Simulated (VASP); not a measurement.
Level of theory: PBE GGA, VASP's PBE PAW potentials (set 64) (plane waves; VASP).

The input files of a VASP run:

### POSCAR
```
Ga36N35Si
1
    4.8683178924    -8.4321738171     0.0000000000
    4.8683178924     8.4321738171     0.0000000000
    0.0000000000     0.0000000000    10.5562839808
Ga N Si
36 35 1
Direct
  0.2222220000   0.1111110000   0.2500000000
  0.1111110000   0.2222220000   0.0000000000
  0.2222220000   0.1111110000   0.7500000000
  0.1111110000   0.2222220000   0.5000000000
  0.2222220000   0.4444440000   0.2500000000
  0.1111110000   0.5555560000   0.0000000000
  0.2222220000   0.4444440000   0.7500000000
  0.1111110000   0.5555560000   0.5000000000
  0.2222220000   0.7777780000   0.2500000000
  0.1111110000   0.8888890000   0.0000000000
  0.2222220000   0.7777780000   0.7500000000
  0.1111110000   0.8888890000   0.5000000000
  0.5555560000   0.1111110000   0.2500000000
  0.4444440000   0.2222220000   0.0000000000
  0.5555560000   0.1111110000   0.7500000000
  0.4421790000   0.2200230000   0.4968720000
  0.5545870000   0.4384080000   0.2463480000
  0.4444440000   0.5555560000   0.0000000000
  0.5555560000   0.4444440000   0.7500000000
  0.4491410000   0.5550940000   0.4980370000
  0.5555560000   0.7777780000   0.2500000000
  0.4444440000   0.8888890000   0.0000000000
  0.5555560000   0.7777780000   0.7500000000
  0.4444440000   0.8888890000   0.5000000000
  0.8888890000   0.1111110000   0.2500000000
  0.7777780000   0.2222220000   0.0000000000
  0.8888890000   0.1111110000   0.7500000000
  0.7777780000   0.2222220000   0.5000000000
  0.8888890000   0.4444440000   0.2500000000
  0.7777780000   0.5555560000   0.0000000000
  0.8888890000   0.4444440000   0.7500000000
  0.7825300000   0.5571920000   0.5011580000
  0.8888890000   0.7777780000   0.2500000000
  0.7777780000   0.8888890000   0.0000000000
  0.8888890000   0.7777780000   0.7500000000
  0.7777780000   0.8888890000   0.5000000000
  0.2239110000   0.1170520000   0.4344490000
  0.1111110000   0.2222220000   0.1885000000
  0.2222220000   0.1111110000   0.9385000000
  0.1111110000   0.2222220000   0.6885000000
  0.2174900000   0.4446560000   0.4347650000
  0.1111110000   0.5555560000   0.1885000000
  0.2222220000   0.4444440000   0.9385000000
  0.1111110000   0.5555560000   0.6885000000
  0.2222220000   0.7777780000   0.4385000000
  0.1111110000   0.8888890000   0.1885000000
  0.2222220000   0.7777780000   0.9385000000
  0.1111110000   0.8888890000   0.6885000000
  0.5574610000   0.1172660000   0.4349410000
  0.4427000000   0.2158220000   0.1881800000
  0.5555560000   0.1111110000   0.9385000000
  0.4463350000   0.2261090000   0.6891220000
  0.4454670000   0.5584110000   0.1838370000
  0.5555560000   0.4444440000   0.9385000000
  0.4491910000   0.5598330000   0.6840960000
  0.5534980000   0.7775950000   0.4405040000
  0.4444440000   0.8888890000   0.1885000000
  0.5555560000   0.7777780000   0.9385000000
  0.4444440000   0.8888890000   0.6885000000
  0.8888890000   0.1111110000   0.4385000000
  0.7777780000   0.2222220000   0.1885000000
  0.8888890000   0.1111110000   0.9385000000
  0.7777780000   0.2222220000   0.6885000000
  0.8953500000   0.4457140000   0.4385870000
  0.7788990000   0.5520900000   0.1859780000
  0.8888890000   0.4444440000   0.9385000000
  0.7816760000   0.5610370000   0.6863790000
  0.8840030000   0.7724630000   0.4414520000
  0.7777780000   0.8888890000   0.1885000000
  0.8888890000   0.7777780000   0.9385000000
  0.7777780000   0.8888890000   0.6885000000
  0.5564100000   0.4405510000   0.4431410000
```

File KPOINTS:
```
Automatic mesh
0
Gamma
1 1 1
0 0 0
```

### INCAR
```
GGA=PE   # PBE
ENCUT=400   # plane-wave cut-off (eV)
LREAL=Auto   # projection in real space or not
LORBIT=10
ISYM=0
NELECT=289.0
ISMEAR=0
ISIF=2
NUPDOWN=1
LCHARG=.False.
ISPIN=2   # spin-polarised
NELM=100
IBRION=2   # conjugate gradients
MAGMOM=72*0.0139
EDIFF=1E-5   # SCF stop (eV)
LASPH=.True.   # aspherical one-centre terms
ALGO=Fast   # Davidson, then RMM-DIIS
EDIFFG=-0.03
LWAVE=.True.
NSW=60   # most ionic steps
SIGMA=0.05   # width (eV)
NELMIN=4
PREC=Normal
LMAXMIX=4   # l cut-off of mixed one-centre charges
SYSTEM=Ga36N35Si
```

POTCAR, in this order: Ga N Si (PBE.64 set). Program: vasp_gam.

The run wrote:

File OSZICAR:
```
...
   5 F= -.41601940E+03 E0= -.41601940E+03  d E =-.463464E+00  mag=     1.0000
       N       E                     dE             d eps       ncg     rms          rms(c)
DAV:   1    -0.416121675715E+03   -0.10228E+00   -0.14356E+01   728   0.939E+00    0.770E-01
RMM:   2    -0.416140730219E+03   -0.19055E-01   -0.28162E-01   728   0.116E+00    0.395E-01
RMM:   3    -0.416141801046E+03   -0.10708E-02   -0.45325E-02   803   0.421E-01    0.284E-01
RMM:   4    -0.416140135354E+03    0.16657E-02   -0.10674E-02   729   0.215E-01    0.944E-02
RMM:   5    -0.416140123305E+03    0.12049E-04   -0.19845E-03   780   0.924E-02    0.704E-02
RMM:   6    -0.416140053626E+03    0.69679E-04   -0.14403E-03   761   0.618E-02    0.402E-02
RMM:   7    -0.416140041010E+03    0.12616E-04   -0.14460E-04   711   0.272E-02    0.217E-02
RMM:   8    -0.416140041697E+03   -0.68729E-06   -0.15578E-04   718   0.220E-02    0.155E-02
RMM:   9    -0.416140036436E+03    0.52616E-05   -0.19969E-05   459   0.100E-02
   6 F= -.41614004E+03 E0= -.41614004E+03  d E =-.120639E+00  mag=     1.0000
       N       E                     dE             d eps       ncg     rms          rms(c)
DAV:   1    -0.416144030182E+03   -0.39885E-02   -0.88533E-01   816   0.233E+00    0.190E-01
RMM:   2    -0.416145220015E+03   -0.11898E-02   -0.17540E-02   728   0.289E-01    0.981E-02
RMM:   3    -0.416145299033E+03   -0.79018E-04   -0.29160E-03   809   0.106E-01    0.725E-02
RMM:   4    -0.416145192265E+03    0.10677E-03   -0.73858E-04   729   0.556E-02    0.246E-02
RMM:   5    -0.416145188768E+03    0.34967E-05   -0.12469E-04   745   0.237E-02    0.192E-02
RMM:   6    -0.416145181396E+03    0.73726E-05   -0.10025E-04   686   0.164E-02    0.952E-03
RMM:   7    -0.416145180666E+03    0.73004E-06   -0.10100E-05   439   0.731E-03
   7 F= -.41614518E+03 E0= -.41614518E+03  d E =-.125784E+00  mag=     1.0000
       N       E                     dE             d eps       ncg     rms          rms(c)
DAV:   1    -0.416175287140E+03   -0.30106E-01   -0.76542E+00   728   0.704E+00    0.497E-01
RMM:   2    -0.416185194363E+03   -0.99072E-02   -0.13021E-01   728   0.780E-01    0.213E-01
RMM:   3    -0.416186131235E+03   -0.93687E-03   -0.20559E-02   778   0.292E-01    0.157E-01
RMM:   4    -0.416185612212E+03    0.51902E-03   -0.33275E-03   733   0.126E-01    0.533E-02
RMM:   5    -0.416185644176E+03   -0.31964E-04   -0.82435E-04   772   0.597E-02    0.243E-02
RMM:   6    -0.416185653417E+03   -0.92411E-05   -0.20887E-04   794   0.276E-02    0.150E-02
RMM:   7    -0.416185654339E+03   -0.92176E-06   -0.30570E-05   501   0.117E-02
   8 F= -.41618565E+03 E0= -.41618565E+03  d E =-.404737E-01  mag=     1.0000
       N       E                     dE             d eps       ncg     rms          rms(c)
DAV:   1    -0.416188525139E+03   -0.28717E-02   -0.20131E+00   784   0.361E+00    0.255E-01
RMM:   2    -0.416191140782E+03   -0.26156E-02   -0.34255E-02   729   0.400E-01    0.109E-01
RMM:   3    -0.416191398181E+03   -0.25740E-03   -0.54447E-03   779   0.150E-01    0.803E-02
RMM:   4    -0.416191263717E+03    0.13446E-03   -0.87322E-04   733   0.648E-02    0.273E-02
RMM:   5    -0.416191272494E+03   -0.87762E-05   -0.21845E-04   769   0.307E-02    0.125E-02
RMM:   6    -0.416191274663E+03   -0.21692E-05   -0.52256E-05   579   0.143E-02
   9 F= -.41619127E+03 E0= -.41619127E+03  d E =-.460940E-01  mag=     1.0000
       N       E                     dE             d eps       ncg     rms          rms(c)
DAV:   1    -0.416206171412E+03   -0.14899E-01   -0.47630E+00   728   0.550E+00    0.376E-01
RMM:   2    -0.416211836830E+03   -0.56654E-02   -0.77878E-02   728   0.607E-01    0.172E-01
RMM:   3    -0.416212461374E+03   -0.62454E-03   -0.13542E-02   795   0.232E-01    0.125E-01
RMM:   4    -0.416212137366E+03    0.32401E-03   -0.20690E-03   739   0.991E-02    0.406E-02
RMM:   5    -0.416212156613E+03   -0.19247E-04   -0.53461E-04   790   0.468E-02    0.205E-02
RMM:   6    -0.416212160892E+03   -0.42784E-05   -0.13767E-04   740   0.215E-02    0.127E-02
RMM:   7    -0.416212161119E+03   -0.22717E-06   -0.18074E-05   457   0.927E-03
  10 F= -.41621216E+03 E0= -.41621216E+03  d E =-.208865E-01  mag=     1.0000
       N       E                     dE             d eps       ncg     rms          rms(c)
DAV:   1    -0.416212697261E+03   -0.53637E-03   -0.39827E-01   816   0.159E+00    0.109E-01
RMM:   2    -0.416213172204E+03   -0.47494E-03   -0.65141E-03   728   0.175E-01    0.493E-02
RMM:   3    -0.416213229728E+03   -0.57523E-04   -0.11648E-03   797   0.674E-02    0.361E-02
RMM:   4    -0.416213203662E+03    0.26066E-04   -0.17171E-04   738   0.286E-02    0.120E-02
RMM:   5    -0.416213204854E+03   -0.11928E-05   -0.43561E-05   548   0.137E-02
  11 F= -.41621320E+03 E0= -.41621320E+03  d E =-.219302E-01  mag=     1.0000
       N       E                     dE             d eps       ncg     rms          rms(c)
DAV:   1    -0.416219941653E+03   -0.67380E-02   -0.23591E+00   728   0.389E+00    0.273E-01
RMM:   2    -0.416222923721E+03   -0.29821E-02   -0.39351E-02   728   0.435E-01    0.123E-01
RMM:   3    -0.416223271879E+03   -0.34816E-03   -0.65531E-03   793   0.165E-01    0.899E-02
RMM:   4    -0.416223112789E+03    0.15909E-03   -0.10139E-03   733   0.707E-02    0.288E-02
RMM:   5    -0.416223122820E+03   -0.10030E-04   -0.24472E-04   791   0.325E-02    0.152E-02
RMM:   6    -0.416223124623E+03   -0.18033E-05   -0.88123E-05   667   0.171E-02
  12 F= -.41622312E+03 E0= -.41622312E+03  d E =-.991977E-02  mag=     1.0000
       N       E                     dE             d eps       ncg     rms          rms(c)
DAV:   1    -0.416223384015E+03   -0.26120E-03   -0.20637E-01   864   0.115E+00    0.808E-02
RMM:   2    -0.416223644531E+03   -0.26052E-03   -0.33827E-03   728   0.128E-01    0.368E-02
RMM:   3    -0.416223676276E+03   -0.31746E-04   -0.57503E-04   793   0.487E-02    0.263E-02
RMM:   4    -0.416223663803E+03    0.12474E-04   -0.87228E-05   725   0.209E-02    0.852E-03
RMM:   5    -0.416223664610E+03   -0.80698E-06   -0.18437E-05   450   0.959E-03
  13 F= -.41622366E+03 E0= -.41622366E+03  d E =-.104598E-01  mag=     1.0000
       N       E                     dE             d eps       ncg     rms          rms(c)
DAV:   1    -0.416225139082E+03   -0.14753E-02   -0.12432E+00   728   0.284E+00    0.215E-01
RMM:   2    -0.416226744754E+03   -0.16057E-02   -0.23172E-02   728   0.337E-01    0.101E-01
RMM:   3    -0.416226874681E+03   -0.12993E-03   -0.39470E-03   796   0.126E-01    0.745E-02
RMM:   4    -0.416226753632E+03    0.12105E-03   -0.73990E-04   734   0.582E-02    0.233E-02
RMM:   5    -0.416226757744E+03   -0.41121E-05   -0.16712E-04   783   0.264E-02    0.150E-02
RMM:   6    -0.416226756835E+03    0.90857E-06   -0.78380E-05   640   0.150E-02
  14 F= -.41622676E+03 E0= -.41622676E+03  d E =-.309223E-02  mag=     1.0000
       N       E                     dE             d eps       ncg     rms          rms(c)
DAV:   1    -0.416226879205E+03   -0.12146E-03   -0.45537E-02   784   0.544E-01    0.411E-02
RMM:   2    -0.416226936527E+03   -0.57321E-04   -0.87847E-04   728   0.657E-02    0.191E-02
RMM:   3    -0.416226940409E+03   -0.38825E-05   -0.14173E-04   726   0.242E-02    0.146E-02
RMM:   4    -0.416226935112E+03    0.52974E-05   -0.26706E-05   471   0.110E-02
  15 F= -.41622694E+03 E0= -.41622694E+03  d E =-.327050E-02  mag=     1.0000
       N       E                     dE             d eps       ncg     rms          rms(c)
DAV:   1    -0.416227566712E+03   -0.62630E-03   -0.29619E-01   728   0.138E+00    0.103E-01
RMM:   2    -0.416228014063E+03   -0.44735E-03   -0.55072E-03   728   0.159E-01    0.461E-02
RMM:   3    -0.416228055761E+03   -0.41698E-04   -0.86411E-04   789   0.584E-02    0.329E-02
RMM:   4    -0.416228032542E+03    0.23219E-04   -0.14028E-04   730   0.261E-02    0.999E-03
RMM:   5    -0.416228033858E+03   -0.13166E-05   -0.29619E-05   480   0.117E-02
  16 F= -.41622803E+03 E0= -.41622803E+03  d E =-.109875E-02  mag=     1.0000
```

File OUTCAR:
```
------------------------ aborting loop because EDIFF is reached ----------------------------------------
  FORCE on cell =-STRESS in cart. coord.  units (eV):
  Direction    XX          YY          ZZ          XY          YZ          ZX
  --------------------------------------------------------------------------------------
  Total       34.7113257     35.0161176     26.5291679      0.0343890     -0.0323283      0.0304603
  in kB       64.1685525     64.7320013     49.0427337      0.0635728     -0.0597632      0.0563100
  external PRESSURE =      59.3144292 kB  Pullay stress =       0.0000000 kB
  volume of cell :      866.68
      direct lattice vectors                 reciprocal lattice vectors
     4.868317892 -8.432173817  0.000000000     0.102704879 -0.059296690  0.000000000
     4.868317892  8.432173817  0.000000000     0.102704879  0.059296690  0.000000000
     0.000000000  0.000000000 10.556283981     0.000000000  0.000000000  0.094730305
  FREE ENERGIE OF THE ION-ELECTRON SYSTEM (eV)
  ---------------------------------------------------
  free  energy   TOTEN  =      -416.2280338583 eV

  energy  without entropy=     -416.2280338578  energy(sigma->0) =     -416.22803386

 total charge

# of ion       s       p       d       tot
------------------------------------------
    1        0.997   1.345   0.357   2.699
    2        1.001   1.366   0.365   2.731
    3        1.005   1.394   0.378   2.777
    4        0.995   1.348   0.359   2.702
    5        0.997   1.344   0.357   2.698
    6        1.002   1.369   0.366   2.738
    7        1.005   1.394   0.378   2.776
    8        1.012   1.433   0.399   2.844
    9        1.001   1.361   0.362   2.725
   10        1.002   1.369   0.366   2.738
   11        0.999   1.359   0.362   2.720
   12        1.012   1.433   0.399   2.844
   13        0.997   1.344   0.357   2.698
   14        1.002   1.383   0.376   2.761
   15        1.005   1.394   0.378   2.776
   16        1.070   1.467   0.325   2.862
   17        1.056   1.421   0.319   2.796
   18        1.002   1.383   0.376   2.762
   19        0.986   1.303   0.346   2.635
   20        1.070   1.467   0.325   2.861
   21        0.997   1.344   0.357   2.698
   22        1.002   1.369   0.366   2.737
   23        1.005   1.393   0.378   2.776
   24        1.012   1.433   0.399   2.844
   25        0.999   1.354   0.360   2.713
   26        1.001   1.366   0.365   2.731
   27        1.000   1.348   0.357   2.705
   28        0.995   1.347   0.359   2.700
   29        0.997   1.344   0.357   2.699
   30        1.002   1.383   0.377   2.762
   31        1.005   1.394   0.378   2.776
   32        1.069   1.467   0.325   2.861
   33        0.997   1.345   0.357   2.699
   34        1.001   1.366   0.365   2.732
   35        1.005   1.393   0.378   2.776
   36        0.995   1.348   0.359   2.702
   37        1.238   2.469   0.000   3.706
   38        1.240   2.450   0.000   3.689
   39        1.240   2.462   0.000   3.702
   40        1.240   2.451   0.000   3.691
   41        1.238   2.468   0.000   3.706
   42        1.240   2.455   0.000   3.695
   43        1.240   2.462   0.000   3.702
   44        1.240   2.456   0.000   3.697
   45        1.239   2.458   0.000   3.697
   46        1.240   2.455   0.000   3.695
   47        1.240   2.449   0.000   3.689
   48        1.240   2.456   0.000   3.696
   49        1.238   2.468   0.000   3.706
   50        1.243   2.455   0.000   3.698
   51        1.240   2.462   0.000   3.702
   52        1.244   2.455   0.000   3.700
   53        1.243   2.455   0.000   3.698
   54        1.242   2.442   0.000   3.684
   55        1.244   2.456   0.000   3.700
   56        1.238   2.468   0.000   3.706
   57        1.240   2.455   0.000   3.695
   58        1.240   2.462   0.000   3.702
   59        1.240   2.456   0.000   3.696
   60        1.239   2.456   0.000   3.695
   61        1.240   2.449   0.000   3.689
   62        1.240   2.450   0.000   3.690
   63        1.240   2.451   0.000   3.691
   64        1.238   2.469   0.000   3.706
   65        1.243   2.455   0.000   3.698
   66        1.240   2.462   0.000   3.702
   67        1.244   2.455   0.000   3.700
   68        1.238   2.468   0.000   3.706
   69        1.240   2.450   0.000   3.689
   70        1.240   2.462   0.000   3.702
   71        1.240   2.451   0.000   3.691
   72        0.770   1.206   0.000   1.975
--------------------------------------------------
tot         80.473 136.879  13.085 230.437

 magnetization (x)

# of ion       s       p       d       tot
------------------------------------------
    1        0.010   0.000  -0.000   0.010
    2        0.008  -0.000  -0.000   0.008
    3        0.008  -0.000  -0.000   0.007
    4        0.009   0.000  -0.000   0.009
    5        0.010   0.000  -0.000   0.010
    6        0.008  -0.000  -0.000   0.008
    7        0.008  -0.000  -0.000   0.007
    8        0.004   0.001  -0.000   0.004
    9        0.010   0.000  -0.000   0.009
...
```
(Selected blocks of OUTCAR.)

### CONTCAR
```
Ga36N35Si
   1.00000000000000
     4.8683178924000003   -8.4321738171000007    0.0000000000000000
     4.8683178924000003    8.4321738171000007    0.0000000000000000
     0.0000000000000000    0.0000000000000000   10.5562839808000000
  Ga              N               Si
    36    35     1
Direct
     0.2244339060586207    0.1114806897364785    0.2497379096825488
     0.1101503334307251    0.2217554413258143    0.0023212028667687
     0.2186223551169626    0.1093423093251743    0.7519266940464294
     0.1124129424759533    0.2229154581497495    0.4986565575954229
     0.2250560285448298    0.4460534979925673    0.2497179630803285
     0.1115041218350302    0.5557268956288918    0.0017889949301495
     0.2192313515006049    0.4434635280367085    0.7518256559967896
     0.1121290600499515    0.5563840348137226    0.4997430123389357
     0.2223055368709754    0.7776628544968630    0.2499837512257824
     0.1111513223145882    0.8889634949454072    0.0020082879163075
     0.2224973694104992    0.7782050207372272    0.7506501597804193
     0.1114797813794044    0.8886488954140755    0.4997641503183149
     0.5536827863001796    0.1114062489187320    0.2497625978534936
     0.4430767086562196    0.2194328522371265    0.9916321296395427
     0.5573929879839361    0.1092879531013089    0.7518765885577177
     0.4328487665233302    0.1991715948229434    0.5093770040473954
     0.5557779978534492    0.4437894405495908    0.2248827114774012
     0.4434111618520669    0.5568895898771665    0.9918592903289898
     0.5561205431401415    0.4446966210841565    0.7432434433876773
     0.4337486876553132    0.5671493634522070    0.5092245514754866
     0.5538542958176937    0.7749777871784824    0.2496789033881879
     0.4445600739161553    0.8889680507123479    0.0017423622419599
     0.5573417969546222    0.7817161261056117    0.7520563592431055
     0.4441710546955443    0.8887147189584714    0.4997728467821664
     0.8889000358968777    0.1109426949476841    0.2521296002026641
     0.7783134647713511    0.2217503951163887    0.0023701716415261
     0.8890104251165791    0.1114074250607395    0.7492520248176594
     0.7773790721731287    0.2230184930897743    0.4985472489012812
     0.8886797006564967    0.4461617185375942    0.2497769060972339
     0.7806411741816751    0.5568427882802192    0.9917561028075620
     0.8917753577003370    0.4433686257011998    0.7520353500284674
     0.8015268157952316    0.5671513844350542    0.5095061247539708
     0.8880197338612815    0.7749100563942782    0.2498326538115956
     0.7783852251817649    0.8899964127536495    0.0023686872009188
     0.8913497246230008    0.7818426462116180    0.7521532999106066
     0.7774526942417855    0.8879418794185560    0.4986866725601645
     0.2154973615455672    0.1043134594039245    0.4374404718998956
     0.1113424331313321    0.2221579684940551    0.1902775931205502
     0.2183093301712843    0.1095655867126230    0.9385444958943899
     0.1111514786429993    0.2225883560901551    0.6873217138874120
     0.2161383192024919    0.4445960185058567    0.4374452503632646
     0.1115937222093042    0.5555831740058250    0.1887608446076315
     0.2186927591951940    0.4422657607430304    0.9384861989588564
     0.1120480842401066    0.5566203413663832    0.6883290131322268
     0.2224794332635996    0.7779468794886413    0.4383250301395569
     0.1109900238110378    0.8884672860073647    0.1889294482258249
     0.2222772609465132    0.7779077205407031    0.9388150845703135
     0.1116192307297191    0.8889998542377100    0.6883942949190927
     0.5554918220509367    0.1043392578619019    0.4374687180675448
     0.4407748377714835    0.2148253253837285    0.1764953450930622
     0.5580063904392378    0.1096646584609458    0.9385074817644311
     0.4408793057036012    0.2150793699937673    0.6984130108977892
     0.4414127433756161    0.5585023092821813    0.1766860866526918
     0.5557945766741348    0.4444476436948631    0.9338523698406325
     0.4413729917383480    0.5595532474456052    0.6982588699846408
     0.5558115335265439    0.7846700777478000    0.4374082575405799
     0.4443240734746905    0.8884860843262050    0.1887388481038055
     0.5580168681209241    0.7816458197871048    0.9386572111981862
     0.4441584577533673    0.8888787254186815    0.6884118089286416
     0.8890130150515794    0.1112272395533572    0.4395816508236281
     0.7775841130386304    0.2221507071202102    0.1904119835643716
     0.8889387181382173    0.1111875494482189    0.9385414933506165
     0.7781136047501442    0.2226000888550047    0.6872979632572218
     0.8964329212118360    0.4446486603245098    0.4373949348760686
     0.7848405424134381    0.5586564337366023    0.1766251212530649
     0.8907177247169735    0.4421891661734428    0.9386581856304850
     0.7858988047821684    0.5596604170082597    0.6984901534181766
     0.8957767571820033    0.7844760305635865    0.4375139942347573
     0.7776328195033271    0.8883581748464637    0.1904015884439391
     0.8904713319814890    0.7816394371881754    0.9387687803413394
     0.7781026483397303    0.8893264094157490    0.6873990089856132
     0.5562835666361321    0.4443977732197747    0.4366457230946525
```

At this cut-off the stress carries a Pulay error, which pulls relaxed volumes low. The cell is charged, with a uniform compensating background, so the energy lacks a finite-size correction and the printed pressure holds a spurious term from the charge. The supercell is sampled at Γ alone, which is coarse: total energies, pressure and levels can be off, energies of defects by several tenths of an eV.

The cell is a supercell with a defect, built from GaN (wurtzite): Si_N, charge -2. The unpaired electron isn't bound at the defect: its moment is spread almost evenly over all atoms, as for an electron in the conduction band. The run thus describes Si_N at charge -1 plus a delocalised electron, not a true -2 state of the defect.
